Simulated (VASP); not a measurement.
# Ba2TeS (P4/mmm) in VASP: single point with PBE

Aim: the single point of Ba2TeS with PBE.

Program: VASP 6.6.1. These are calculated values, not measurements. Logs are shortened: lines on timing, memory, paths and dates and some standing lists are left out, and cuts for length are marked.

## Step 1: The cell of the first run

Symmetry: P4/mmm, No. 123, tetragonal system. Conventional cell: a = 4.793 Å, b = 4.793 Å, c = 6.784 Å, α = 90.00°, β = 90.00°, γ = 90.00°. S (site symmetry 4/mmm) has 6 Ba at 3.39 Å within 4.5 Å. Ba (site symmetry 4/mmm) has 4 Te at 3.39 Å and 2 S at 3.39 Å within 4.5 Å. Within 4.5 Å of Ba (site symmetry 4/mmm) lie 4 S at 3.39 Å and 2 Te at 3.39 Å. Te (site symmetry 4/mmm) has 6 Ba at 3.39 Å within 4.5 Å.

## Step 2: Single point, PBE

The input, INCAR:

```
ALGO     = Normal         # electronic algorithm
EDIFF    = 1E-6           # SCF threshold, eV
ENCUT    = 520            # plane-wave cutoff, eV
GGA      = PE             # functional
ISIF     = 2              # what is computed and relaxed
ISMEAR   = 0              # smearing method
LASPH    = True           # aspherical terms in the spheres
LCHARG   = False          # write CHGCAR
LREAL    = False          # projectors in reciprocal space
LWAVE    = False          # write WAVECAR
NBANDS   = 24             # bands
NELM     = 60             # most SCF steps
PREC     = Accurate       # precision mode
SIGMA    = 0.01           # smearing width, eV
```

The input, KPOINTS:

```
k-points
0
Gamma
  4 4 2
```

The input, POSCAR:

```
Ba2TeS
1.0
    4.7926763280      0.0000000000      0.0000000000
    0.0000000000      4.7926763280      0.0000000000
    0.0000000000      0.0000000000      6.7839702381
S Ba Te
1 2 1
Direct
    0.0000000000      0.0000000000      0.0000000000
    0.0000000000      0.0000000000      0.5000000000
    0.5000000000      0.5000000000      0.0000000000
    0.5000000000      0.5000000000      0.5000000000
```

Potentials or basis: VASP PAW PBE potentials, release 64 (S, Ba_sv, Te).

Launch:

```
$ cat potpaw_PBE.64/S/POTCAR potpaw_PBE.64/Ba_sv/POTCAR potpaw_PBE.64/Te/POTCAR > POTCAR
$ mpirun -np 1 vasp_std > vasp.out
```

OUTCAR:

```text
EDIFF = 1E-6
   ENCUT = 520
   GGA = PE
   ISIF = 2
   ISMEAR = 0
   LASPH = True
   LREAL = False
   NELM = 60
   PREC = Accurate

 ion  position               nearest neighbor table
   1  0.000  0.000  0.000-   3 3.39   3 3.39   3 3.39   3 3.39   2 3.39   2 3.39
   2  0.000  0.000  0.500-   4 3.39   4 3.39   4 3.39   4 3.39   1 3.39   1 3.39
   3  0.500  0.500  0.000-   1 3.39   1 3.39   1 3.39   1 3.39   4 3.39   4 3.39
   4  0.500  0.500  0.500-   2 3.39   2 3.39   2 3.39   2 3.39   3 3.39   3 3.39

  LATTYP: Found a simple tetragonal cell.
 ALAT       =     4.7926763280
 C/A-ratio  =     1.4154868332

  Lattice vectors:

 A1 = (   4.7926763280,   0.0000000000,   0.0000000000)
 A2 = (   0.0000000000,   4.7926763280,   0.0000000000)
 A3 = (   0.0000000000,   0.0000000000,   6.7839702381)

Analysis of symmetry for initial positions (statically):
=====================================================================
 Subroutine PRICEL returns:
 Original cell was already a primitive cell.

 Routine SETGRP: Setting up the symmetry group for a
 simple tetragonal supercell.

 Subroutine GETGRP returns: Found 16 space group operations
 (whereof 16 operations were pure point group operations)
 out of a pool of 16 trial point group operations.

The static configuration has the point symmetry D_4h.

Analysis of symmetry for dynamics (positions and initial velocities):
=====================================================================
 Subroutine PRICEL returns:
 Original cell was already a primitive cell.

 Routine SETGRP: Setting up the symmetry group for a
 simple tetragonal supercell.

 Subroutine GETGRP returns: Found 16 space group operations
 (whereof 16 operations were pure point group operations)
 out of a pool of 16 trial point group operations.

The dynamic configuration has the point symmetry D_4h.

 Subroutine INISYM returns: Found 16 space group operations
 (whereof 16 operations are pure point group operations),
 and found     1 'primitive' translations

----------------------------------------------------------------------------------------

                                     Primitive cell

  volume of cell :     155.8261

  direct lattice vectors                    reciprocal lattice vectors
     4.792676328  0.000000000  0.000000000     0.208651687  0.000000000  0.000000000
     0.000000000  4.792676328  0.000000000     0.000000000  0.208651687  0.000000000
     0.000000000  0.000000000  6.783970238     0.000000000  0.000000000  0.147406307

  length of vectors
     4.792676328  4.792676328  6.783970238     0.208651687  0.208651687  0.147406307

  position of ions in fractional coordinates (direct lattice)
     0.000000000  0.000000000  0.000000000
     0.000000000  0.000000000  0.500000000
     0.500000000  0.500000000  0.000000000
     0.500000000  0.500000000  0.500000000

  ion indices of the primitive-cell ions
   primitive index   ion index
                 1           1
                 2           2
                 3           3
                 4           4

----------------------------------------------------------------------------------------

 KPOINTS: k-points

Automatic generation of k-mesh.
 Grid dimensions read from file:
 generate k-points for:    4    4    2

 Generating k-lattice:

  Cartesian coordinates                     Fractional coordinates (reciprocal lattice)
     0.052162922  0.000000000  0.000000000     0.250000000  0.000000000  0.000000000
     0.000000000  0.052162922  0.000000000     0.000000000  0.250000000  0.000000000
     0.000000000  0.000000000  0.073703154     0.000000000  0.000000000  0.500000000

  Length of vectors
     0.052162922  0.052162922  0.073703154

  Shift w.r.t. Gamma in fractional coordinates (k-lattice)
     0.000000000  0.000000000  0.000000000

 Subroutine IBZKPT returns following result:
 ===========================================

 Found     12 irreducible k-points:

 Following reciprocal coordinates:
            Coordinates               Weight
  0.000000  0.000000  0.000000      1.000000
  0.250000  0.000000  0.000000      4.000000
  0.500000  0.000000  0.000000      2.000000
  0.250000  0.250000  0.000000      4.000000
  0.500000  0.250000  0.000000      4.000000
  0.500000  0.500000  0.000000      1.000000
  0.000000  0.000000  0.500000      1.000000
  0.250000  0.000000  0.500000      4.000000
  0.500000  0.000000  0.500000      2.000000
  0.250000  0.250000  0.500000      4.000000
  0.500000  0.250000  0.500000      4.000000
  0.500000  0.500000  0.500000      1.000000
   k-points           NKPTS =     12   k-points in BZ     NKDIM =     12   number of bands    NBANDS=     24
   number of dos      NEDOS =    301   number of ions     NIONS =      4
   total plane-waves  NPLWV =  64800
   dimension x,y,z NGX =    36 NGY =   36 NGZ =   50
   dimension x,y,z NGXF=    72 NGYF=   72 NGZF=  100
   ions per type =               1   2   1
   NGX,Y,Z   is equivalent  to a cutoff of  12.49, 12.49, 12.25 a.u.
   NGXF,Y,Z  is equivalent  to a cutoff of  24.97, 24.97, 24.51 a.u.
 SYSTEM =  unknown system
   PREC   = accura    normal or accurate (medium, high low for compatibility)
   ISTART =      0    job   : 0-new  1-cont  2-samecut
   ICHARG =      2    charge: 1-file 2-atom 10-const
   ISPIN  =      1    spin polarized calculation?
   LNONCOLLINEAR =      F non collinear calculations
   LSORBIT =      F    spin-orbit coupling
   LASPH  =      T    aspherical Exc in radial PAW
   ENCUT  =  520.0 eV  38.22 Ry    6.18 a.u.   8.91  8.91 12.61*2*pi/ulx,y,z
   NELM   =     60;   NELMIN=  2; NELMDL= -5     # of ELM steps
   EDIFF  = 0.1E-05   stopping-criterion for ELM
   LREAL  =      F    real-space projection
   EDIFFG = 0.1E-04   stopping-criterion for IOM
   NSW    =      0    number of steps for IOM
   IBRION =     -1    ionic relax: 0-MD 1-quasi-New 2-CG
   NFREE  =      0    steps in history (QN), initial steepest desc. (CG)
   ISIF   =      2    stress and relaxation
   ISYM   =      2    0-nonsym 1-usesym 2-fastsym
   POTIM  = 0.5000    time-step for ionic-motion
   TEBEG  =    0.0;   TEEND  =   0.0 temperature during run
   PSTRESS=    0.0 pullay stress
   NELECT =      32.0000    total number of electrons
   NUPDOWN=      -1.0000    fix difference up-down
   EMIN   =  10.00;   EMAX   =-10.00  energy-range for DOS
   EFERMI =   0.00;   METHOD = LEGACY
   ISMEAR =     0;   SIGMA  =   0.01  broadening in eV -4-tet -1-fermi 0-gaus
   EFERMI_NEDOS =   21; number of points for ismear=-14 and -15
   IALGO  =     38    algorithm
   IMIX   =      4    mixing-type and parameters
     AMIX     =   0.40;   BMIX     =  1.00
     AMIX_MAG =   1.60;   BMIX_MAG =  1.00
  volume/ion in A,a.u.               =      38.96       262.89
  Fermi-wavevector in a.u.,A,eV,Ry     =   0.965854  1.825199 12.692518  0.932874
  Thomas-Fermi vector in A             =   2.095606
   LORBIT       =      0    0 simple, 1 ext, 2 COOP (PROOUT), +10 PAW based schemes
   GGA     = PE    functional components
   LHFCALC =     F    Hartree Fock is set to
   AEXX    =    0.0000 exact exchange contribution
   IVDW    =     0    specifies the selected vdW correction
   LEPSILON=     F    determine dielectric tensor
   LRPA    =     F    only Hartree local field effects (RPA)
 non-spin polarized calculation
 Gauss-broadening in eV      SIGMA  =   0.01
  energy-cutoff  :      520.00
  volume of cell :      155.83
 maximum number of plane-waves:      4240
 NGX is ok and might be reduce to    36
   NGX = 17   NGY = 17   NGZ = 25

 number of electron      31.9999999 magnetization

 Free energy of the ion-electron system (eV)
  ---------------------------------------------------
  ext. energy  EPLUGINS =         0.00000000
  ---------------------------------------------------
  free energy    TOTEN  =       -18.39994724 eV

  energy without entropy =      -18.39994724  energy(sigma->0) =      -18.39994724

 E-fermi :   1.9077     XC(G=0):  -8.2755

 val. band max:        1.7979536848   @ k =   0.0000   0.0000   0.0000
 cond. band min:       3.4857909452   @ k =   0.0000   0.0000   0.0000
 fundamental gap:      1.6878372603
 Fermi energy:         1.9076884486

 k-point     1 :       0.0000    0.0000    0.0000
  band No.  band energies     occupation
      1     -25.0020      2.00000
      2     -24.9364      2.00000
      3     -10.4095      2.00000
      4     -10.2175      2.00000
      5     -10.2175      2.00000
      6     -10.0884      2.00000
[... 16 lines left out ...]
     23       5.7259      0.00000
     24       6.8819      0.00000

 k-point     2 :       0.2500    0.0000    0.0000
  band No.  band energies     occupation
      1     -24.9976      2.00000
      2     -24.9340      2.00000
      3     -10.4153      2.00000
      4     -10.3727      2.00000
      5     -10.2898      2.00000
      6     -10.1839      2.00000
[... 16 lines left out ...]
     23       7.1060      0.00000
     24       7.1712      0.00000

 k-point     3 :       0.5000    0.0000    0.0000
  band No.  band energies     occupation
      1     -24.9933      2.00000
      2     -24.9316      2.00000
      3     -10.5903      2.00000
      4     -10.4476      2.00000
      5     -10.3268      2.00000
      6     -10.1410      2.00000
[... 16 lines left out ...]
     23       6.8195      0.00000
     24       6.9629      0.00000

 k-point     4 :       0.2500    0.2500    0.0000
  band No.  band energies     occupation
      1     -24.9941      2.00000
      2     -24.9310      2.00000
      3     -10.3912      2.00000
      4     -10.3479      2.00000
      5     -10.3031      2.00000
      6     -10.2838      2.00000
[... 16 lines left out ...]
     23       6.7601      0.00000
     24       7.2666      0.00000

 k-point     5 :       0.5000    0.2500    0.0000
  band No.  band energies     occupation
      1     -24.9905      2.00000
      2     -24.9280      2.00000
      3     -10.4848      2.00000
      4     -10.3765      2.00000
      5     -10.3197      2.00000
      6     -10.2183      2.00000
[... 16 lines left out ...]
     23       7.6083      0.00000
     24       7.6312      0.00000

 k-point     6 :       0.5000    0.5000    0.0000
  band No.  band energies     occupation
      1     -24.9877      2.00000
      2     -24.9243      2.00000
      3     -10.3875      2.00000
      4     -10.3875      2.00000
      5     -10.3127      2.00000
      6     -10.1941      2.00000
[... 16 lines left out ...]
     23       7.8882      0.00000
     24       7.9655      0.00000

 k-point     7 :       0.0000    0.0000    0.5000
  band No.  band energies     occupation
      1     -24.9992      2.00000
      2     -24.9391      2.00000
      3     -10.4606      2.00000
      4     -10.2587      2.00000
      5     -10.1878      2.00000
      6     -10.1878      2.00000
[... 16 lines left out ...]
     23       6.5529      0.00000
     24       6.5696      0.00000

 k-point     8 :       0.2500    0.0000    0.5000
  band No.  band energies     occupation
      1     -24.9962      2.00000
      2     -24.9353      2.00000
      3     -10.6281      2.00000
      4     -10.4377      2.00000
      5     -10.1904      2.00000
      6     -10.1643      2.00000
[... 16 lines left out ...]
     23       6.8203      0.00000
     24       7.3520      0.00000

 k-point     9 :       0.5000    0.0000    0.5000
  band No.  band energies     occupation
      1     -24.9932      2.00000
      2     -24.9315      2.00000
      3     -10.7801      2.00000
      4     -10.5758      2.00000
      5     -10.1862      2.00000
      6     -10.1405      2.00000
[... 16 lines left out ...]
     23       7.1687      0.00000
     24       7.3115      0.00000

 k-point    10 :       0.2500    0.2500    0.5000
  band No.  band energies     occupation
      1     -24.9933      2.00000
      2     -24.9316      2.00000
      3     -10.6153      2.00000
      4     -10.4279      2.00000
      5     -10.2651      2.00000
      6     -10.1797      2.00000
[... 16 lines left out ...]
     23       6.8924      0.00000
     24       6.9651      0.00000

 k-point    11 :       0.5000    0.2500    0.5000
  band No.  band energies     occupation
      1     -24.9904      2.00000
      2     -24.9278      2.00000
      3     -10.6489      2.00000
      4     -10.4613      2.00000
      5     -10.2436      2.00000
      6     -10.2223      2.00000
[... 16 lines left out ...]
     23       7.5366      0.00000
     24       7.8112      0.00000

 k-point    12 :       0.5000    0.5000    0.5000
  band No.  band energies     occupation
      1     -24.9877      2.00000
      2     -24.9241      2.00000
      3     -10.4254      2.00000
      4     -10.3422      2.00000
      5     -10.3422      2.00000
      6     -10.2407      2.00000
[... 16 lines left out ...]
     23       7.4246      0.00000
     24       7.6778      0.00000

------------------------ aborting loop because EDIFF is reached ----------------------------------------

  FORCE on cell =-STRESS in cart. coord.  units (eV):
  Direction    XX          YY          ZZ          XY          YZ          ZX
  --------------------------------------------------------------------------------------
  -------------------------------------------------------------------------------------
  Total        0.4117611      0.4117611      1.0980678      0.0000000     -0.0000000      0.0000000
  in kB        4.2336584      4.2336584     11.2901472      0.0000000     -0.0000000      0.0000000
  external PRESSURE =       6.5858213 kB  Pullay stress =       0.0000000 kB

 VOLUME and BASIS-vectors are now :
 -----------------------------------------------------------------------------
  energy-cutoff  :      520.00
  volume of cell :      155.83
      direct lattice vectors                 reciprocal lattice vectors
     4.792676328  0.000000000  0.000000000     0.208651687  0.000000000  0.000000000
     0.000000000  4.792676328  0.000000000     0.000000000  0.208651687  0.000000000
     0.000000000  0.000000000  6.783970238     0.000000000  0.000000000  0.147406307

 POSITION                                       TOTAL-FORCE (eV/Angst)
 -----------------------------------------------------------------------------------
      0.00000      0.00000      0.00000         0.000000      0.000000      0.000000
      0.00000      0.00000      3.39199         0.000000      0.000000      0.000000
      2.39634      2.39634      0.00000         0.000000      0.000000      0.000000
      2.39634      2.39634      3.39199         0.000000      0.000000      0.000000
 -----------------------------------------------------------------------------------
    total drift:                                0.000000      0.000000      0.000000

  FREE ENERGIE OF THE ION-ELECTRON SYSTEM (eV)
  ---------------------------------------------------
  free  energy   TOTEN  =       -18.3999472384 eV

  energy  without entropy=      -18.3999472384  energy(sigma->0) =      -18.39994724
```

It took 29 s on 1 thread of Intel Xeon Platinum 8375C at 2.90GHz (Ice Lake), shared host; peak memory 0.26 GiB.

What came out:

```
Free energy            : -18.3999 eV
Pressure               : 0.7 GPa
Band gap on the k mesh : 1.69 eV, direct
```

Stress tensor (GPa, compression positive):
```
0.42 0.00 0.00
0.00 0.42 0.00
0.00 0.00 1.13
```

Levels at points of the mesh, in eV from the valence-band top:
```csv
k point,band 13,band 14,band 15,band 16,band 17,band 18,band 19,band 20
"(0.00, 0.00, 0.00)",-0.31,-0.04,0.00,0.00,1.69,2.95,3.27,3.27
"(0.50, 0.00, 0.00)",-1.14,-0.87,-0.71,-0.60,3.67,4.36,4.42,4.55
"(0.50, 0.50, 0.00)",-0.33,-0.30,-0.30,-0.28,1.75,1.75,4.68,4.71
"(0.00, 0.00, 0.50)",-0.30,-0.30,-0.21,-0.21,2.02,2.71,3.81,4.11
"(0.50, 0.00, 0.50)",-1.23,-1.07,-0.99,-0.93,4.50,4.81,4.85,4.96
"(0.50, 0.50, 0.50)",-0.86,-0.86,-0.69,-0.69,3.46,3.46,4.04,4.04
```

Caveat: the k points lie up to 0.46 Å⁻¹ apart; spin-orbit coupling is left out, which moves the levels of the heavy elements. A k mesh can miss the band edges.
